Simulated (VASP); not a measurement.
All values below come from PBEsol GGA, VASP's PBE PAW potentials (set 64) (plane waves; VASP).

The input files of a VASP run:

KPOINTS:
```
Automatic mesh
0
G
18 18 18
0 0 0
```

**INCAR**
```
ALGO = Normal
EDIFF = 1E-7
ENCUT = 400
GGA = PS
ISIF = 2
ISMEAR = -5
LASPH = .TRUE.
LCHARG = .TRUE.
LMAXMIX = 4
LORBIT = 11
LREAL = .FALSE.
LWAVE = .FALSE.
NEDOS = 601
NELM = 100
PREC = Accurate
SYSTEM = HRh
```

**POSCAR**
```
HRh
1.990680
  0.0000000000   1.0000000910   1.0000000910
  1.0000000910   0.0000000000   1.0000000910
  1.0000000910   1.0000000910   0.0000000000
H Rh
1 1
Cart
  1.0000000910   1.0000000910   1.0000000910
  0.0000000000   0.0000000000   0.0000000000
```

POTCAR, in this order: H Rh_pv (PBE.64 set). Program: vasp_std.

What VASP printed:

OUTCAR:
```
 ion  position               nearest neighbor table
   1  0.500  0.500  0.500-   2 1.99   2 1.99   2 1.99   2 1.99   2 1.99   2 1.99
   2  0.000  0.000  0.000-   1 1.99   1 1.99   1 1.99   1 1.99   1 1.99   1 1.99
  LATTYP: Found a face centered cubic cell.
 ALAT       =     3.9813603624
 Subroutine PRICEL returns:
 Original cell was already a primitive cell.
 Subroutine GETGRP returns: Found 48 space group operations
The static configuration has the point symmetry O_h .
The dynamic configuration has the point symmetry O_h .
 Subroutine INISYM returns: Found 48 space group operations
 Subroutine IBZKPT returns following result:
 Found    195 irreducible k-points:

 Following reciprocal coordinates:
            Coordinates               Weight
  0.000000  0.000000  0.000000      1.000000
  0.055556  0.000000  0.000000      8.000000
  0.111111  0.000000  0.000000      8.000000
  0.166667  0.000000  0.000000      8.000000
  0.222222  0.000000  0.000000      8.000000
  0.277778  0.000000  0.000000      8.000000
  0.333333  0.000000  0.000000      8.000000
  0.388889  0.000000  0.000000      8.000000
  0.444444  0.000000  0.000000      8.000000
  0.500000  0.000000  0.000000      4.000000
  0.055556  0.055556  0.000000      6.000000
  0.111111  0.055556  0.000000     24.000000
  0.166667  0.055556  0.000000     24.000000
  0.222222  0.055556  0.000000     24.000000
  0.277778  0.055556  0.000000     24.000000
  0.333333  0.055556  0.000000     24.000000
  0.388889  0.055556  0.000000     24.000000
  0.444444  0.055556  0.000000     24.000000
  0.500000  0.055556  0.000000     24.000000
 -0.444444  0.055556  0.000000     24.000000
 -0.388889  0.055556  0.000000     24.000000
 -0.333333  0.055556  0.000000     24.000000
 -0.277778  0.055556  0.000000     24.000000
 -0.222222  0.055556  0.000000     24.000000
 -0.166667  0.055556  0.000000     24.000000
 -0.111111  0.055556  0.000000     24.000000
 -0.055556  0.055556  0.000000     12.000000
  0.111111  0.111111  0.000000      6.000000
  0.166667  0.111111  0.000000     24.000000
  0.222222  0.111111  0.000000     24.000000
  0.277778  0.111111  0.000000     24.000000
  0.333333  0.111111  0.000000     24.000000
  0.388889  0.111111  0.000000     24.000000
  0.444444  0.111111  0.000000     24.000000
  0.500000  0.111111  0.000000     24.000000
 -0.444444  0.111111  0.000000     24.000000
 -0.388889  0.111111  0.000000     24.000000
 -0.333333  0.111111  0.000000     24.000000
 -0.277778  0.111111  0.000000     24.000000
 -0.222222  0.111111  0.000000     24.000000
   k-points           NKPTS =    195   k-points in BZ     NKDIM =    195   number of bands    NBANDS=     12
   number of dos      NEDOS =    601   number of ions     NIONS =      2
   total plane-waves  NPLWV =   5832
   dimension x,y,z NGX =    18 NGY =   18 NGZ =   18
   dimension x,y,z NGXF=    36 NGYF=   36 NGZF=   36
   ions per type =               1   1
   PREC   = accura    normal or accurate (medium, high low for compatibility)
   ISTART =      0    job   : 0-new  1-cont  2-samecut
   ICHARG =      2    charge: 1-file 2-atom 10-const
   ISPIN  =      1    spin polarized calculation?
   LNONCOLLINEAR =      F non collinear calculations
   LSORBIT =      F    spin-orbit coupling
   INIWAV =      1    electr: 0-lowe 1-rand  2-diag
   ENCUT  =  400.0 eV  29.40 Ry    5.42 a.u.   4.59  4.59  4.59*2*pi/ulx,y,z
   NELM   =    100;   NELMIN=  2; NELMDL= -5     # of ELM steps
   EDIFF  = 0.1E-06   stopping-criterion for ELM
   LREAL  =      F    real-space projection
   NLSPLINE    = F    spline interpolate recip. space projectors
   LMAXMIX     =    4 max onsite mixed and CHGCAR
...
```

File OSZICAR:
```
       N       E                     dE             d eps       ncg     rms          rms(c)
DAV:   1     0.992338029165E+02    0.99234E+02   -0.86194E+03  4784   0.119E+03
DAV:   2    -0.106464061012E+02   -0.10988E+03   -0.10439E+03  5044   0.338E+02
DAV:   3    -0.120360377425E+02   -0.13896E+01   -0.13840E+01  5228   0.431E+01
DAV:   4    -0.120439064882E+02   -0.78687E-02   -0.78775E-02  5184   0.332E+00
DAV:   5    -0.120440236443E+02   -0.11716E-03   -0.11751E-03  5240   0.378E-01    0.138E+01
DAV:   6    -0.114678727653E+02    0.57615E+00   -0.13513E+00  4756   0.167E+01    0.511E+00
DAV:   7    -0.114586287522E+02    0.92440E-02   -0.25838E-02  4896   0.155E+00    0.276E+00
DAV:   8    -0.114557275170E+02    0.29012E-02   -0.37674E-03  5108   0.948E-01    0.580E-02
DAV:   9    -0.114556652940E+02    0.62223E-04   -0.11678E-04  5184   0.148E-01    0.450E-02
DAV:  10    -0.114556629034E+02    0.23906E-05   -0.70343E-06  5112   0.252E-02    0.461E-03
DAV:  11    -0.114556621699E+02    0.73347E-06   -0.54784E-07  5372   0.709E-03    0.312E-03
DAV:  12    -0.114556621492E+02    0.20779E-07   -0.57149E-09  2576   0.103E-03
   1 F= -.11455662E+02 E0= -.11455662E+02  d E =0.000000E+00
```

OUTCAR:
```
------------------------ aborting loop because EDIFF is reached ----------------------------------------
  FORCE on cell =-STRESS in cart. coord.  units (eV):
  Direction    XX          YY          ZZ          XY          YZ          ZX
  --------------------------------------------------------------------------------------
  Total        0.0037648      0.0037648      0.0037648     -0.0000000     -0.0000000      0.0000000
  in kB        0.3823124      0.3823124      0.3823124     -0.0000000     -0.0000000      0.0000000
  external PRESSURE =       0.3823124 kB  Pullay stress =       0.0000000 kB
  volume of cell :       15.78
      direct lattice vectors                 reciprocal lattice vectors
     0.000000000  1.990680181  1.990680181    -0.251170431  0.251170431  0.251170431
     1.990680181  0.000000000  1.990680181     0.251170431 -0.251170431  0.251170431
     1.990680181  1.990680181  0.000000000     0.251170431  0.251170431 -0.251170431
  FREE ENERGIE OF THE ION-ELECTRON SYSTEM (eV)
  ---------------------------------------------------
  free  energy   TOTEN  =       -11.4556621492 eV

  energy  without entropy=      -11.4556621492  energy(sigma->0) =      -11.45566215

 total charge

# of ion       s       p       d       tot
------------------------------------------
    1        0.462   0.037   0.000   0.499
    2        0.322   6.288   7.233  13.842
--------------------------------------------------
tot          0.784   6.325   7.233  14.341
```
(Selected blocks of OUTCAR.)

For a metal the tetrahedron method with Blöchl corrections gives inexact stress and forces.

The structure comes from a computed database's HRh entry (Fm-3m); how it stands against other phases isn't given here. It was relaxed first.
